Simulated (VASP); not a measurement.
Consider the following.

```
CELL_PARAMETERS angstrom
      0.00000     3.35064     3.35064
      3.35064     0.00000     3.35064
      3.35064     3.35064     0.00000
ATOMIC_POSITIONS crystal
  K  0.00000 0.00000 0.00000
  Br 0.50000 0.50000 0.50000
```

Computed with PBE GGA, VASP's PBE PAW potentials (set 64) (plane waves; VASP). Settings: 480 eV cut-off, 6×6×6 Γ-centred mesh, Gaussian smearing of 0.050 eV, potentials K_sv Br.

Stress in GPa, positive for a compressed cell; the cube axes lie along x, y and z, and the ions stay on their sites.

```tsv
strain	σxx	σyy	σzz
none	0.05	0.05	0.05
εzz = -1.0 %	0.10	0.10	0.38
εyy = -1.0 %	0.10	0.38	0.10
εyy = +1.5 %, εzz = +1.5 %	-0.10	-0.44	-0.44
εxx = +1.0 %, εyy = +1.0 %, εzz = +1.0 %	-0.33	-0.33	-0.33
```

### Question
Fit C11 and C12 to these rows, and predict the stress for εxx = -2.0 %, εzz = -2.0 %.

### Answer
Least squares on Δσ_i = −C11 ε_i − C12 (ε_j + ε_k) over all components shown gives C11 = 30 GPa and C12 = 4 GPa, and so σxx, σyy, σzz = 0.73, 0.23, 0.73 GPa. The run gave 0.89, 0.26, 0.89 GPa; the difference holds the non-linear terms and numerical noise.

Left out are shears, moved atoms, failed runs and, from the fit, strains over 2.5 %.

The compound is KBr in the rock salt structure.
